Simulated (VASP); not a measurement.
A convergence study with VASP on MgS (rock salt): a few settings are varied, all else stays as given below, so the limit is that of these other settings. The cell's lengths are 1 % over those of the tabulated start and one atom is moved, so it is off equilibrium.

```
CELL_PARAMETERS angstrom
      0.00000     2.62600     2.62600
      2.62600     0.00000     2.62600
      2.62600     2.62600     0.00000
ATOMIC_POSITIONS crystal
  Mg 0.00000 0.00000 0.00000
  S  0.48846 0.51154 0.51154
```

The numbers are results of PBE GGA, VASP's PBE PAW potentials (set 64) (plane waves; VASP), not measurements. The last row used: LREAL = Auto, 600 eV cut-off, 8×8×8 Γ-centred mesh, Gaussian smearing of 0.050 eV, potentials Mg S.

Gaps are read on the run's mesh, which can miss a band edge.

```tsv
setting	E (eV/atom)	pressure (GPa)	largest force (eV/Å)	gap on the mesh (eV)	plane waves
ENCUT = 300, LREAL = .FALSE., PREC = Normal	-4.2473	-1.22	0.144	2.717	444
ENCUT = 400, LREAL = .FALSE., PREC = Normal	-4.2481	-1.07	0.145	2.715	684
ENCUT = 500, LREAL = .FALSE., PREC = Normal	-4.2482	-1.10	0.146	2.715	941
ENCUT = 600, LREAL = .FALSE., PREC = Normal	-4.2484	-1.07	0.146	2.715	1243
ENCUT = 500, LREAL = .FALSE., PREC = Accurate	-4.2482	-1.10	0.146	2.715	941
ENCUT = 600, LREAL = .FALSE., PREC = Accurate	-4.2484	-1.07	0.146	2.715	1243
ENCUT = 300, LREAL = Auto, PREC = Normal	___	___	___	___	444
ENCUT = 400, LREAL = Auto, PREC = Normal	-4.2481	-1.05	0.140	2.715	684
ENCUT = 500, LREAL = Auto, PREC = Normal	-4.2487	-1.15	0.150	2.715	941
ENCUT = 600, LREAL = Auto, PREC = Normal	-4.2487	___	___	2.715	1243
ENCUT = 300, LREAL = Auto, PREC = Accurate	-4.2476	-1.23	0.145	2.717	444
ENCUT = 400, LREAL = Auto, PREC = Accurate	-4.2484	-1.09	0.146	2.715	684
ENCUT = 500, LREAL = Auto, PREC = Accurate	-4.2484	-1.12	0.144	2.715	941
ENCUT = 600, LREAL = Auto, PREC = Accurate	-4.2485	-1.08	0.147	2.715	1243
```

**Question.** Some entries are withheld; supply them.

**Answer.** 
- ENCUT = 300, LREAL = Auto, PREC = Normal, E (eV/atom): -4.2478
- ENCUT = 300, LREAL = Auto, PREC = Normal, pressure (GPa): -1.20
- ENCUT = 300, LREAL = Auto, PREC = Normal, largest force (eV/Å): 0.148
- ENCUT = 300, LREAL = Auto, PREC = Normal, gap on the mesh (eV): 2.718
- ENCUT = 600, LREAL = Auto, PREC = Normal, pressure (GPa): -1.03
- ENCUT = 600, LREAL = Auto, PREC = Normal, largest force (eV/Å): 0.155

Left out are rungs that failed or repeat a setting and relaxations that didn't move; long series are thinned to 24 rows.

The compound is MgS in the rock salt structure. The cell was not relaxed at this level, it is distorted from the ideal structure.
